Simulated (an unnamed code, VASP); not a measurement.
# Cross-check of CeO2 (void in CeO2) between VASP and the unnamed code, part 2 of 2

Aim: how closely do two programs agree when they are given the same cell, functional and k mesh? Of the first pair: The structure shown is the start of the unnamed-code relaxation below; VASP solves that cell, so the two are compared at the walk's first step.

VASP 6.6.1 and the unnamed code.

So far: Set-up; the unnamed code: relaxation, PBE.

## (3) VASP: single point, PBE, start cell, pair 1

Level of this step: PBE, no spin polarisation; plane waves and PAW (Ce, O) (VASP).

The same cell, functional, mesh and smearing now go to VASP, with its own data sets.

Lines of VASP's logs that name or quote its potential files are left out.

The input, INCAR:

```
SYSTEM = CeO2
PREC = Accurate
ENCUT = 520
EDIFF = 1E-06
NELM = 200
ISMEAR = 0
SIGMA = 0.025
LREAL = Auto
ALGO = Normal
GGA = PE
NBANDS = 408
LASPH = .TRUE.
LORBIT = 11
LWAVE = .FALSE.
LCHARG = .FALSE.
ISIF = 2
GGA_COMPAT = .FALSE.
EFERMI = MIDGAP
LMAXMIX = 6
NCORE = 2
```

The input, POSCAR:

```
CeO2
1.0
   10.8220000000      0.0000000000      0.0000000000
    0.0000000000     10.8220000000      0.0000000000
    0.0000000000      0.0000000000     10.8220000000
Ce O
29 58
Direct
    0.9985307707      0.9989188690      0.0018942894
    0.0063943818      0.2497505082      0.2471354648
    0.2508963223      0.9983644428      0.2514045463
    0.2474588801      0.2489096285      0.0019497320
    0.0030401035      0.9993901312      0.5018111255
    0.0020328960      0.2502494918      0.7494640547
    0.2502679726      0.0020513768      0.7548142672
    0.2483274811      0.2525503604      0.5013029015
    0.0006283497      0.5000831639      0.9975697653
    0.0046109776      0.7515061911      0.2515985955
    0.2534836444      0.4998244317      0.2515985955
    0.2496488634      0.7501016448      0.0004989836
    0.9995472186      0.4995102569      0.4992700055
    0.0002679726      0.7476621697      0.7478562188
    0.2490020329      0.5017002403      0.7492145629
    0.2518573277      0.7510718906      0.4974958418
    0.5005359453      0.0023563112      0.9988819072
    0.4993901312      0.2496211421      0.2498521530
    0.7506560710      0.0017094807      0.2510718906
    0.7501755683      0.2505082240      0.9979671040
    0.4986970985      0.0008039179      0.4987802624
    0.4988819072      0.2476529292      0.7485215302
    0.7497135465      0.9961190168      0.7550545186
    0.7485030493      0.2480225467      0.5001386065
    0.5013029015      0.4995472186      0.9995010164
    0.4990112733      0.7486416559      0.2509055627
    0.7485400111      0.5043984476      0.2503141748
    0.7459064868      0.7485862133      0.9978284975
    0.4966734430      0.7511273332      0.7509332841
    0.1257623360      0.1221400850      0.1254111994
    0.3732027352      0.3743485493      0.3747920902
    0.1295509148      0.3745888006      0.3766586583
    0.3711328775      0.1224635003      0.1251709481
    0.3771946036      0.1270744779      0.3734245056
    0.1204121235      0.3778876363      0.1204675661
    0.3763167622      0.3716595823      0.1267418222
    0.1225004620      0.1221031233      0.3736000739
    0.1254574016      0.1255960081      0.6270282757
    0.3737201996      0.3734614674      0.8758177786
    0.1241822214      0.3743855110      0.8750785437
    0.3734060248      0.1231565330      0.6249214563
    0.3747181667      0.1254758825      0.8757346147
    0.1253465164      0.3781463685      0.6257253742
    0.3768896692      0.3748937350      0.6291720569
    0.1253834781      0.1253742377      0.8760303086
    0.1253927185      0.6246904454      0.1281278876
    0.3752263907      0.8748475328      0.3736277952
    0.1247458880      0.8721678063      0.3773332101
    0.3749029754      0.6245518388      0.1239327296
    0.1273424506      0.8748013306      0.1280077620
    0.3770190353      0.8752171502      0.1291258547
    0.1301885049      0.6248475328      0.3794215487
    0.1272315653      0.6246165219      0.6228700795
    0.3721862872      0.8756884125      0.8743300684
    0.1259656256      0.8720938828      0.8735908335
    0.3734337461      0.6259379043      0.8750138607
    0.1274440954      0.8735908335      0.6271576418
    0.3755036038      0.8766678987      0.6237756422
    0.1258270190      0.6241729810      0.8757623360
    0.6275272593      0.1261504343      0.1261134726
    0.8773516910      0.3741360192      0.3729255221
    0.8735908335      0.1212437627      0.1245703197
    0.8719275550      0.1259101830      0.3718905932
    0.6229532434      0.3730364073      0.1254574016
    0.8723803364      0.3748290519      0.1250600628
    0.6250970246      0.1261966365      0.3738218444
    0.6256884125      0.1252633524      0.6253742377
    0.8772223249      0.3750138607      0.8754204398
    0.6260672704      0.3730086860      0.8710035114
    0.8732581778      0.1287931990      0.6242284236
    0.8742561449      0.1223156533      0.8752356311
    0.8737017187      0.3752263907      0.6236093144
    0.6246812050      0.1245610793      0.8775827019
    0.6235076696      0.6252079098      0.1284605433
    0.8768527074      0.8751339863      0.3723895768
    0.6267510627      0.8766309370      0.3762428387
    0.8755775273      0.6256791721      0.1215302162
    0.8759841064      0.6242007023      0.3762982813
    0.6233321013      0.8748475328      0.1251617076
    0.8762058769      0.8740066531      0.1286083903
    0.8739881722      0.8773239697      0.8752633524
    0.6237479209      0.8747643689      0.8739142488
    0.8790057291      0.6217612271      0.6258824617
    0.8746534836      0.6245333580      0.8758177786
    0.6264923304      0.8740343744      0.6233228608
    0.8768896692      0.8751801885      0.6261319534
    0.6223433746      0.6262982813      0.8756699316
```

The input, KPOINTS:

```
Automatic mesh
0
Gamma
1 1 1
0 0 0
```

The projector-augmented-wave data sets are Ce and O (PBE family, release 64).

Run with:

```
$ mpirun -np 8 vasp_gam
```

Numbers of over 12 decimals in the logs are rounded to 6 here.

The program printed:

```text
[banner, memory and clock lines left out]
running    8 mpi-ranks, on    1 nodes
[...]
LDA part: xc-table for (Slater+PW92), standard interpolation
 POSCAR, INCAR and KPOINTS ok, starting setup
[...]
entering main loop
       N       E                     dE             d eps       ncg     rms          rms(c)
DAV:   1     0.140562197647E+05    0.14056E+05   -0.32012E+05   824   0.242E+03
DAV:   2     0.551657276045E+04   -0.85396E+04   -0.80639E+04   936   0.664E+02
DAV:   3     0.146115316731E+04   -0.40554E+04   -0.38951E+04  1032   0.343E+02
DAV:   4    -0.478711234132E+03   -0.19399E+04   -0.19084E+04  1240   0.196E+02
[...]
DAV:  93    -0.741520435856E+03    0.44521E-05   -0.10081E-05   672   0.458E-03    0.152E-02
DAV:  94    -0.741520436974E+03   -0.11187E-05   -0.28185E-06   696   0.384E-03    0.148E-02
DAV:  95    -0.741520436641E+03    0.33360E-06   -0.15867E-06   568   0.340E-03
   1 F= -.74152044E+03 E0= -.74150928E+03  d E =-.223183E-01
```

Parts of OUTCAR (step 3):

```text
  Total       14.4850907     14.4179085     18.9103483      0.0317028     -4.5423992     -2.1941876
  in kB       18.3108799     18.2259535     23.9049325      0.0400761     -5.7421336     -2.7737144
  external PRESSURE =      20.1472553 kB  Pullay stress =       0.0000000 kB

 POSITION                                       TOTAL-FORCE (eV/Angst)
 -----------------------------------------------------------------------------------
     10.80610     10.81030      0.02050        -0.716139     -0.312026     -0.385360
      0.06920      2.70280      2.67450        -1.333143     -0.207132      0.103842
      2.71520     10.80430      2.72070        -0.549037      0.487698     -0.396842
      2.67800      2.69370      0.02110        -0.056992      0.237102     -0.670358
      0.03290     10.81540      5.43060        -2.426458     -1.316110      0.161312
      0.02200      2.70820      8.11070        -1.976183      1.164639      0.474831
      2.70840      0.02220      8.16860        -0.838470     -0.036610     -0.405721
      2.68740      2.73310      5.42510         0.505520      0.204406      0.356878
      0.00680      5.41190     10.79570        -2.148790      0.134485     -1.419168
      0.04990      8.13280      2.72280        -2.581139      0.247252      0.664184
      2.74320      5.40910      2.72280        -1.485230     -1.838867     -0.892638
      2.70170      8.11760      0.00540        -0.953327      0.217095     -0.167059
     10.81710      5.40570      5.40310        -2.357482      0.949441      1.547928
      0.00290      8.09120      8.09330        -2.934922     -0.609483     -0.566085
[...]
-----------------------------------------------------------------------------------
    total drift:                                0.001558      0.004858      0.001927

  FREE ENERGIE OF THE ION-ELECTRON SYSTEM (eV)
  ---------------------------------------------------
  free  energy   TOTEN  =      -741.5204366406 eV

  energy  without entropy=     -741.4981183064  energy(sigma->0) =     -741.50927747

[... 3 further parts left out ...]
[key lines of the parts left out:]
E-fermi :   5.7261
```

This run has no spin polarisation, so a moment on Ce, if there is one, isn't seen. Without U or exact exchange, f electrons of an open shell come out too delocalised. The gap is under twice the smearing width, so the edge states are partly filled and the run can't tell a small gap from a semimetal.

## (4) Differences

Known differences besides the potentials themselves: the cutoff is 420 eV in the unnamed code and 520 eV in VASP (PREC = Accurate, projectors in real space). Total energies have different zeros and are not compared.

Forces on 7 of the 87 atoms, those with the largest forces and the largest differences (eV/Å; atoms numbered as in POSCAR):

| atom | unnamed code x, y, z | VASP x, y, z |
| --- | --- | --- |
| Ce13 | -2.385, 0.959, 1.563 | -2.357, 0.949, 1.548 |
| Ce14 | -2.965, -0.617, -0.576 | -2.935, -0.609, -0.566 |
| Ce16 | -3.300, 2.179, 0.619 | -3.278, 2.162, 0.625 |
| Ce24 | 3.862, -1.252, 1.526 | 3.826, -1.237, 1.513 |
| Ce26 | 1.641, 3.674, -1.445 | 1.634, 3.647, -1.436 |
| Ce27 | 4.418, 0.730, -1.428 | 4.383, 0.718, -1.418 |
| Ce29 | 3.195, 1.735, 1.631 | 3.176, 1.716, 1.615 |

The forces differ by 9.3 meV/Å r.m.s., which is 0.9 % of the r.m.s. force of 1.047 eV/Å (both taken over all components).

## (5) the unnamed code: relaxation, PBE

This run makes the geometry at which the two programs are then compared. The cell compared in this pair holds 1316.87 Å³, against 1267.43 Å³ for the pair before.

The structure compared here is the end of the unnamed-code relaxation.

This is the run of step 2 again, met here at its other cell.

## (6) VASP: single point, PBE, relaxed cell, pair 2

The same cell, functional, mesh and smearing now go to VASP, with its own data sets.

Changes to INCAR since step 3:

```diff
@@ -2,3 +2,3 @@
 PREC = Accurate
-ENCUT = 520
+ENCUT = 600
 EDIFF = 1E-06
```

The input, POSCAR:

```
CeO2
1.0
   10.9544410000     -0.0203990000     -0.0695940000
   -0.0203990000     10.9613800000      0.0534110000
   -0.0695940000      0.0534110000     10.9677260000
Ce O
29 58
Direct
    0.9907400000      0.0003500000      0.9995200000
    0.9951500000      0.2424000000      0.2452300000
    0.2400900000      0.9964700000      0.2535000000
    0.2401900000      0.2502000000      0.9964400000
    0.9913400000      0.9903800000      0.5012200000
    0.9919300000      0.2536800000      0.7488100000
    0.2407400000      0.0041300000      0.7499900000
    0.2530000000      0.2497500000      0.5020400000
    0.9919300000      0.5009500000      0.9838100000
    0.9941000000      0.7523400000      0.2515800000
    0.2404000000      0.4866500000      0.2412900000
    0.2407700000      0.7465500000      0.0045300000
    0.0024800000      0.4896000000      0.4912900000
    0.9919400000      0.7581900000      0.7581500000
    0.2497400000      0.4984500000      0.7477100000
    0.2369500000      0.7519500000      0.5149600000
    0.4956100000      0.0039600000      0.9977000000
    0.4847900000      0.2419900000      0.2426600000
    0.7476700000      0.9984600000      0.2495000000
    0.7445900000      0.2518500000      0.9921800000
    0.4966500000      0.9967600000      0.5055700000
    0.4866700000      0.2507200000      0.7585600000
    0.7432700000      0.9967300000      0.7472500000
    0.7620500000      0.2382900000      0.5013600000
    0.4975600000      0.5010600000      0.0034000000
    0.4988100000      0.7705400000      0.2404500000
    0.7673600000      0.5015500000      0.2336900000
    0.7452000000      0.7485400000      0.9935300000
    0.4852600000      0.7586900000      0.7618700000
    0.1162700000      0.1206100000      0.1249400000
    0.3644500000      0.3625600000      0.3603100000
    0.1106300000      0.3683000000      0.3679400000
    0.3636100000      0.1245500000      0.1251700000
    0.3719100000      0.1080500000      0.3757100000
    0.1193700000      0.3686300000      0.1188800000
    0.3683200000      0.3735400000      0.1161000000
    0.1222100000      0.1197400000      0.3716600000
    0.1222000000      0.1265400000      0.6244800000
    0.3659800000      0.3791900000      0.8760000000
    0.1220900000      0.3773900000      0.8662700000
    0.3719800000      0.1223600000      0.6268300000
    0.3662200000      0.1284500000      0.8756500000
    0.1287100000      0.3777500000      0.6163900000
    0.3736600000      0.3639200000      0.6350800000
    0.1159700000      0.1271800000      0.8750400000
    0.1205600000      0.6203500000      0.1219500000
    0.3698700000      0.8432200000      0.3798800000
    0.1214300000      0.8692700000      0.3822900000
    0.3725900000      0.6261900000      0.1503200000
    0.1198800000      0.8720000000      0.1309900000
    0.3710000000      0.8783900000      0.1264300000
    0.1567000000      0.6140300000      0.3789500000
    0.3577100000      0.6374700000      0.6378600000
    0.3667200000      0.8760800000      0.8773200000
    0.1164100000      0.8771500000      0.8818400000
    0.3661200000      0.6260100000      0.8895100000
    0.1212000000      0.8756700000      0.6318100000
    0.3631000000      0.8811500000      0.6286200000
    0.1243900000      0.6275500000      0.8714700000
    0.6142200000      0.1253900000      0.1211700000
    0.8515100000      0.3678600000      0.3657900000
    0.8678700000      0.1248200000      0.1242300000
    0.8724900000      0.1229800000      0.3768700000
    0.6200800000      0.3790900000      0.1520400000
    0.8720600000      0.3770500000      0.1194200000
    0.6228300000      0.1553200000      0.3736600000
    0.6229500000      0.1473400000      0.6248900000
    0.8808600000      0.3621400000      0.8799100000
    0.6063000000      0.3652100000      0.8937200000
    0.8712300000      0.1204300000      0.6231400000
    0.8655700000      0.1226400000      0.8723000000
    0.8785700000      0.3691300000      0.6087900000
    0.6161500000      0.1219500000      0.8724400000
    0.6266900000      0.6305500000      0.1511000000
    0.8818900000      0.8838700000      0.3598500000
    0.6079600000      0.8970200000      0.3593400000
    0.8727800000      0.6241700000      0.1159400000
    0.8913400000      0.6108600000      0.3640300000
    0.6196100000      0.8772900000      0.1178900000
    0.8691300000      0.8730200000      0.1216700000
    0.8647400000      0.8793400000      0.8783000000
    0.6167300000      0.8779500000      0.8754900000
    0.0863000000      0.6268900000      0.6199100000
    0.8781500000      0.6368000000      0.8722100000
    0.6037300000      0.8850600000      0.6355900000
    0.8778400000      0.8769400000      0.6360600000
    0.6047600000      0.6371000000      0.8901900000
```

KPOINTS is that of step 3.

Run with:

```
$ mpirun -np 8 vasp_gam
```

The program printed:

```text
[... set-up lines as in an earlier step ...]
 entering main loop
       N       E                     dE             d eps       ncg     rms          rms(c)
DAV:   1     0.148539751138E+05    0.14854E+05   -0.34098E+05   816   0.272E+03
DAV:   2     0.589344019021E+04   -0.89605E+04   -0.84597E+04   936   0.739E+02
DAV:   3     0.170380358257E+04   -0.41896E+04   -0.39933E+04   992   0.366E+02
DAV:   4    -0.462169099383E+03   -0.21660E+04   -0.21298E+04  1248   0.208E+02
[...]
DAV:   8    -0.860562728012E+03   -0.44222E+02   -0.57145E+02  1312   0.594E+01    0.140E+02
DAV:   9    -0.788802810177E+03    0.71760E+02   -0.24736E+02  1232   0.287E+01    0.129E+02
DAV:  10    -0.772613522144E+03    0.16189E+02   -0.21109E+02  1296   0.284E+01    0.123E+02
[... 108 further cycles ...]
DAV: 119    -0.753172250396E+03    0.13654E-03   -0.75476E-04  1424   0.619E-02    0.122E-01
DAV: 120    -0.753172212532E+03    0.37864E-04   -0.40741E-04  1368   0.426E-02    0.960E-02
DAV: 121    -0.753172190943E+03    0.21589E-04   -0.33391E-04  1336   0.368E-02    0.650E-02
DAV: 122    -0.753172176583E+03    0.14360E-04   -0.18320E-04  1368   0.310E-02    0.478E-02
[...]
DAV: 126    -0.753172163839E+03    0.15593E-05   -0.23076E-05   992   0.991E-03    0.133E-02
DAV: 127    -0.753172163231E+03    0.60770E-06   -0.11064E-05   976   0.870E-03    0.916E-03
DAV: 128    -0.753172163002E+03    0.22923E-06   -0.66716E-06   872   0.569E-03
   1 F= -.75317216E+03 E0= -.75317216E+03  d E =0.000000E+00
```

From OUTCAR (step 6):

```text
  Total       -0.6981592     -0.7105612     -0.7279841     -0.0004498     -0.0486038      0.0736284
  in kB       -0.8494196     -0.8645085     -0.8857062     -0.0005472     -0.0591341      0.0895804
  external PRESSURE =      -0.8665448 kB  Pullay stress =       0.0000000 kB

 POSITION                                       TOTAL-FORCE (eV/Angst)
 -----------------------------------------------------------------------------------
     10.78344      0.03701     10.89353         0.005894      0.001735      0.002390
     10.87930      2.64984      2.63331        -0.011478      0.013528      0.003712
      2.59208     10.93133      2.81683         0.018157     -0.008182     -0.008349
      2.55670      2.79086     10.92533         0.006091     -0.010965     -0.000102
     10.80449     10.86248      5.48115         0.007012      0.013008      0.002101
     10.80875      2.80044      8.15726         0.005235     -0.010762     -0.016884
      2.58489      0.08042      8.20915         0.003811     -0.003137      0.020129
      2.73144      2.75926      5.50197        -0.003461     -0.001762     -0.018861
     10.78735      5.52342     10.74788         0.008866      0.000508      0.016182
     10.85695      8.23984      2.73026         0.011088     -0.022643     -0.003218
      2.60673      5.34234      2.65566         0.007460      0.007518      0.013283
      2.62196      8.17855      0.07280         0.012624      0.016431      0.005181
     -0.01701      5.39288      5.41431        -0.013536      0.011142     -0.000172
[...]
-----------------------------------------------------------------------------------
    total drift:                               -0.002759      0.010978      0.000363

  FREE ENERGIE OF THE ION-ELECTRON SYSTEM (eV)
  ---------------------------------------------------
  free  energy   TOTEN  =      -753.1721630017 eV

  energy  without entropy=     -753.1721630017  energy(sigma->0) =     -753.17216300

[... 1 part as in an earlier step ...]

[... 2 further parts left out ...]
[key lines of the parts left out:]
E-fermi :   4.9198
```

The run ends at a pressure of -0.09 GPa, with forces up to 0.052 eV/Å.

## (7) Side by side

What differs besides the data sets and the points named for the pairs above, as far as they apply: the cutoff is 420 eV in the unnamed code and 600 eV in VASP (PREC = Accurate, projectors in real space). Total energies have different zeros and are not compared.

The two programs side by side:

| quantity | unnamed code | VASP | difference |
| --- | --- | --- | --- |
| pressure (GPa) | 0.00 | -0.09 | +0.09 |
| gap on the k mesh (eV) | 1.804 | 1.772 | +0.031 |

The largest component of a force difference here is 40 meV/Å. A gap on the mesh is an upper bound, since the band edges may lie between its points.

## (8) Results

* r.m.s. force difference (single point, PBE, start cell, pair 1): 0.89 % of the r.m.s. force
* difference in gap on the k mesh (single point, PBE, relaxed cell, pair 2): 0.031 eV
* r.m.s. force difference (single point, PBE, relaxed cell, pair 2): 9.1 meV/Å

The r.m.s. force difference is 9.1 meV/Å (single point, PBE, relaxed cell, pair 2), within the 12 meV/Å picked in this series as the mark of a large difference. Such differences can come from data sets, numerical settings and the points named under the comparisons, not from the functional's error against experiment.

[Lines on the potential files, build, host, timing and source positions are cut from VASP's logs without a mark.]

[Logs are printed without paths, hosts, clocks, repeated set-up lines and the standing remarks that a program may print on its own settings, such as how far it seeks lower states.]

[Hosts, paths, dates, database ids (printed as entryN), source tags and the programs' standing remarks are cut or masked in the printed files.]

[VASP runs that did not converge can be left out without a line of their own.]
